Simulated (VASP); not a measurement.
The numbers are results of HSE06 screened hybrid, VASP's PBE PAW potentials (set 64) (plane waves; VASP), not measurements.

VASP input:

File POSCAR:
```
GaC32Si31
1
    8.7583314355     0.0000000000     0.0000000000
    0.0000000000     8.7583314355     0.0000000000
    0.0000000000     0.0000000000     8.7583314355
Si C Ga
31 32 1
Direct
  0.5002661637   0.0000681299   0.0005137420
  0.7502480465   0.2497088930   0.0002855015
  0.7501797177   0.9998077833   0.2503769154
  0.0001341992   0.9999211907   0.0003194538
  0.2501579567   0.2498534905   0.0009135117
  0.5001954736   0.4997028312   0.0007290085
  0.7503045675   0.7498562525   0.0007708388
  0.2501055205   0.0001806764   0.2504991134
  0.5010084604   0.2488540752   0.2499378010
  0.7511238581   0.4987368340   0.2497253583
  0.5002783251   0.9997845308   0.5004799661
  0.7511553141   0.2490374160   0.4999089237
  0.7503406741   0.9998700441   0.7504210997
  0.9999640224   0.4996566284   0.0004588123
  0.2498417652   0.7499702814   0.0001674082
  0.0004618531   0.2499601921   0.2504421965
  0.2491857471   0.5003922915   0.2496052816
  0.4996128188   0.7508171503   0.2491362089
  0.0000251444   0.9998991080   0.5003954934
  0.2490663445   0.2487651808   0.5014783410
  0.7508129505   0.7505538223   0.5011099714
  0.2500463633   0.9996667103   0.7504895124
  0.4994409702   0.2486609485   0.7514835760
  0.7508808922   0.5004131050   0.7514148520
  0.9996665687   0.7499248095   0.2505756633
  0.0003080497   0.4999926760   0.5005643059
  0.2494546150   0.7508428486   0.4999415752
  0.9999848621   0.2498948517   0.7506340986
  0.2492750147   0.4988553767   0.7518075030
  0.5008131417   0.7508122469   0.7519120292
  0.0004503476   0.7497763449   0.7501596396
  0.6254165198   0.1239800210   0.1243593121
  0.8762579501   0.3746482311   0.1242120087
  0.8762135718   0.1241253133   0.3748909354
  0.1250357476   0.1250757393   0.1254528927
  0.3750867130   0.3748731424   0.1257802607
  0.6253889032   0.6249093479   0.1254499337
  0.8750982403   0.8752424835   0.1253953099
  0.3749522622   0.1249470702   0.3756580894
  0.6334360542   0.3666481012   0.3671553916
  0.8749663801   0.6249583673   0.3754978948
  0.6253379727   0.1249258562   0.6255131486
  0.8751746982   0.3751700578   0.6256147956
  0.8750629434   0.1250172111   0.8752744278
  0.1235167797   0.6256782901   0.1242374309
  0.3744199179   0.8765176436   0.1239333447
  0.1252023985   0.3750323445   0.3755224100
  0.3661534471   0.6342599125   0.3662167019
  0.6251049517   0.8749932495   0.3751007061
  0.1236452874   0.1237578949   0.6258423662
  0.3662367803   0.3662842781   0.6342927941
  0.6333762721   0.6339449182   0.6342551248
  0.8762661385   0.8760868027   0.6254955223
  0.3745009295   0.1239126390   0.8766484251
  0.6250826712   0.3747843821   0.8754783296
  0.8762197836   0.6256154258   0.8763362762
  0.1237573745   0.8763686514   0.3749218644
  0.1255110373   0.6250240905   0.6255384823
  0.3751880321   0.8750649918   0.6257096722
  0.1238580135   0.3747115908   0.8769431676
  0.3749640512   0.6250203281   0.8758389585
  0.6256275106   0.8764227627   0.8768962252
  0.1248748516   0.8750608457   0.8751825391
  0.4997620665   0.4993882953   0.5008875555
```

### KPOINTS
```
Automatic
0
gamma
 1 1 1
0 0 0
```

**INCAR**
```
AEXX=0.25
ALGO=Normal
EDIFF=1E-5
ENCUT=400
GGA=PE
HFSCREEN=0.2
ISIF=0
ISMEAR=0
ISYM=0
LASPH=.True.
LCHARG=.False.
LHFCALC=.True.
LMAXMIX=4
LREAL=Auto
LWAVE=.False.
NELECT=254.0
NELM=50
NELMIN=4
PREC=Normal
PRECFOCK=Fast
SIGMA=0.05
SYSTEM=GaC32Si31
```

POTCAR, in this order: Si C Ga (PBE.64 set). Program: vasp_gam. Read from the step before: WAVECAR.

What VASP printed:

OSZICAR:
```
       N       E                     dE             d eps       ncg     rms          rms(c)
DAV:   1    -0.557406604256E+03   -0.55741E+03   -0.99636E+00   320   0.798E+00    0.148E+01
DAV:   2    -0.557594992874E+03   -0.18839E+00   -0.27300E-01   368   0.130E+00    0.107E+01
DAV:   3    -0.557590975836E+03    0.40170E-02   -0.82281E-02   384   0.732E-01    0.636E+00
DAV:   4    -0.557583995366E+03    0.69805E-02   -0.23280E-02   376   0.345E-01    0.370E+00
DAV:   5    -0.557580095330E+03    0.39000E-02   -0.52815E-03   368   0.176E-01    0.213E+00
DAV:   6    -0.557579393810E+03    0.70152E-03   -0.46885E-03   368   0.134E-01    0.120E+00
DAV:   7    -0.557579243476E+03    0.15033E-03   -0.14641E-03   352   0.628E-02    0.696E-01
DAV:   8    -0.557579305640E+03   -0.62165E-04   -0.13370E-03   360   0.461E-02    0.396E-01
DAV:   9    -0.557579418627E+03   -0.11299E-03   -0.98008E-04   360   0.284E-02    0.235E-01
DAV:  10    -0.557579513715E+03   -0.95087E-04   -0.86283E-04   352   0.298E-02    0.145E-01
DAV:  11    -0.557579600327E+03   -0.86612E-04   -0.73807E-04   384   0.291E-02    0.931E-02
DAV:  12    -0.557579670408E+03   -0.70082E-04   -0.59086E-04   360   0.245E-02    0.679E-02
DAV:  13    -0.557579726612E+03   -0.56204E-04   -0.47658E-04   352   0.206E-02    0.554E-02
DAV:  14    -0.557579770180E+03   -0.43568E-04   -0.38843E-04   320   0.192E-02    0.479E-02
DAV:  15    -0.557579804432E+03   -0.34252E-04   -0.31902E-04   336   0.183E-02    0.424E-02
DAV:  16    -0.557579831895E+03   -0.27462E-04   -0.25498E-04   288   0.162E-02    0.378E-02
DAV:  17    -0.557579853921E+03   -0.22026E-04   -0.20627E-04   264   0.146E-02    0.339E-02
DAV:  18    -0.557579872071E+03   -0.18150E-04   -0.16953E-04   264   0.133E-02    0.304E-02
DAV:  19    -0.557579887493E+03   -0.15422E-04   -0.13997E-04   240   0.117E-02    0.274E-02
DAV:  20    -0.557579900913E+03   -0.13420E-04   -0.11857E-04   224   0.105E-02    0.250E-02
DAV:  21    -0.557579912959E+03   -0.12047E-04   -0.10215E-04   224   0.928E-03    0.229E-02
DAV:  22    -0.557579923990E+03   -0.11031E-04   -0.90519E-05   200   0.839E-03    0.212E-02
DAV:  23    -0.557579934312E+03   -0.10322E-04   -0.82231E-05   208   0.783E-03    0.198E-02
DAV:  24    -0.557579944167E+03   -0.98547E-05   -0.76218E-05   208   0.734E-03
   1 F= -.55757994E+03 E0= -.55757994E+03  d E =-.335424E-06
```

OUTCAR:
```
------------------------ aborting loop because EDIFF is reached ----------------------------------------
  volume of cell :      671.84
      direct lattice vectors                 reciprocal lattice vectors
     8.758331436  0.000000000  0.000000000     0.114176999  0.000000000  0.000000000
     0.000000000  8.758331436  0.000000000     0.000000000  0.114176999  0.000000000
     0.000000000  0.000000000  8.758331436     0.000000000  0.000000000  0.114176999
 POSITION                                       TOTAL-FORCE (eV/Angst)
 -----------------------------------------------------------------------------------
      4.38150      0.00060      0.00450         0.179412     -0.184685      0.060107
      6.57092      2.18703      0.00250         0.062767     -0.188180      0.105743
      6.57032      8.75665      2.19288         0.050631     -0.150097      0.010732
      0.00118      8.75764      0.00280         0.047921     -0.157080      0.069187
      2.19097      2.18830      0.00800         0.012268     -0.173991      0.018560
      4.38088      4.37656      0.00638         0.031302     -0.114202      0.022950
      6.57142      6.56749      0.00675        -0.019335     -0.119230      0.073743
      2.19051      0.00158      2.19395         0.071088     -0.122971      0.066065
      4.38800      2.17955      2.18904         0.246772     -0.236965      0.079199
      6.57859      4.36810      2.18718         0.038328     -0.347683      0.120195
      4.38160      8.75644      4.38337         0.025170     -0.092611      0.048109
      6.57887      2.18115      4.37837         0.025035     -0.197073      0.046939
      6.57173      8.75719      6.57244         0.060162     -0.164039      0.091459
      8.75802      4.37616      0.00402         0.058942     -0.575988      0.067657
      2.18820      6.56849      0.00147         0.138649     -0.174839      0.005593
      0.00405      2.18923      2.19346         0.014419     -0.162516      0.029229
      2.18245      4.38260      2.18613         0.101903     -0.522504      0.113951
      4.37577      6.57591      2.18202         0.134592     -0.191626      0.076668
      0.00022      8.75745      4.38263         0.050801     -0.176726      0.229362
      2.18141      2.17877      4.39211         0.100053     -0.220067      0.236115
      6.57587      6.57360      4.38889         0.090516     -0.206404      0.156844
      2.18999      8.75541      6.57304         0.005734     -0.136976      0.077593
      4.37427      2.17786      6.58174        -0.036896     -0.194121      0.055556
      6.57646      4.38278      6.58114         0.001722     -0.454598      0.006768
      8.75541      6.56809      2.19462        -0.008342     -0.181606      0.130501
      0.00270      4.37910      4.38411         0.022740     -0.125913      0.041097
      2.18481      6.57613      4.37865         0.041825     -0.202154      0.202328
      8.75820      2.18866      6.57430         0.093192     -0.189760      0.078096
      2.18323      4.36914      6.58458         0.105704     -0.368805      0.040256
      4.38629      6.57586      6.58549         0.178049     -0.210070      0.083231
      0.00394      6.56679      6.57015         0.067375     -0.124860      0.009426
      5.47761      1.08586      1.08918        -0.150176      0.173760     -0.069680
      7.67456      3.28129      1.08789        -0.002202      0.308145     -0.103151
      7.67417      1.08713      3.28342        -0.085807      0.214531     -0.053199
      1.09510      1.09545      1.09876        -0.048707      0.163406     -0.047032
      3.28513      3.28326      1.10163        -0.063660      0.194400     -0.053685
      5.47736      5.47316      1.09873        -0.075549      0.188298     -0.064659
      7.66440      7.66566      1.09825         0.004252      0.127844     -0.080514
      3.28396      1.09433      3.29014        -0.068809      0.145543     -0.096654
      5.54784      3.21123      3.21567        -0.336228      0.495656      0.010811
      7.66325      5.47359      3.28874        -0.021921      0.199051     -0.076641
      5.47692      1.09414      5.47845        -0.040885      0.163021     -0.046602
      7.66507      3.28586      5.47934        -0.074407      0.150252     -0.043971
      7.66409      1.09494      7.66594        -0.061947      0.203618     -0.069496
      1.08180      5.47990      1.08811        -0.001644      0.351136     -0.023707
      3.27929      7.67683      1.08545        -0.115757      0.148991     -0.068835
      1.09656      3.28466      3.28895        -0.043699      0.177566     -0.079593
      3.20689      5.55506      3.20745        -0.109311      0.533640     -0.168735
      5.47488      7.66348      3.28526        -0.078675      0.140532     -0.031136
      1.08293      1.08391      5.48133        -0.046242      0.189690     -0.158313
      3.20762      3.20804      5.55535         0.116129      0.530283     -0.357653
      5.54732      5.55230      5.55502        -0.209975      0.444878     -0.206893
      7.67463      7.67306      5.47830        -0.008058      0.191663     -0.089731
      3.28000      1.08527      7.67798        -0.018075      0.212504     -0.099073
      5.47468      3.28249      7.66773        -0.030565      0.174649     -0.076178
      7.67422      5.47935      7.67524        -0.108197      0.307066     -0.105360
      1.08391      7.67553      3.28369        -0.068061      0.150938     -0.152868
      1.09927      5.47417      5.47867        -0.072770      0.182689     -0.078789
      3.28602      7.66411      5.48017        -0.045883      0.133375     -0.102054
      1.08479      3.28185      7.68056        -0.100343      0.306232     -0.034156
      3.28406      5.47414      7.67089        -0.059780      0.194444     -0.045605
      5.47945      7.67600      7.68015        -0.113126      0.169393     -0.031476
      1.09370      7.66407      7.66514        -0.076029      0.133331     -0.003190
      4.37708      4.37381      4.38694         0.223607     -0.732180      0.254557
 -----------------------------------------------------------------------------------
    total drift:                                0.008455      0.009503      0.066644
  FREE ENERGIE OF THE ION-ELECTRON SYSTEM (eV)
  ---------------------------------------------------
  free  energy   TOTEN  =      -557.5799441668 eV

  energy  without entropy=     -557.5799438314  energy(sigma->0) =     -557.57994400

  exchange ACFDT corr.  =         0.00000000  see jH, gK, PRB 81, 115126
```
(Selected blocks of OUTCAR.)

The cell is charged, with a uniform compensating background. The supercell is sampled at Γ alone, which is coarse: total energies, pressure and levels can be off, energies of defects by several tenths of an eV.

The cell is a supercell with a defect, built from SiC (zinc blende): Ga_Si, charge +1. The cell's shape comes from a PBE relaxation. The run is not spin-polarised, so no state with unpaired spins was tried.
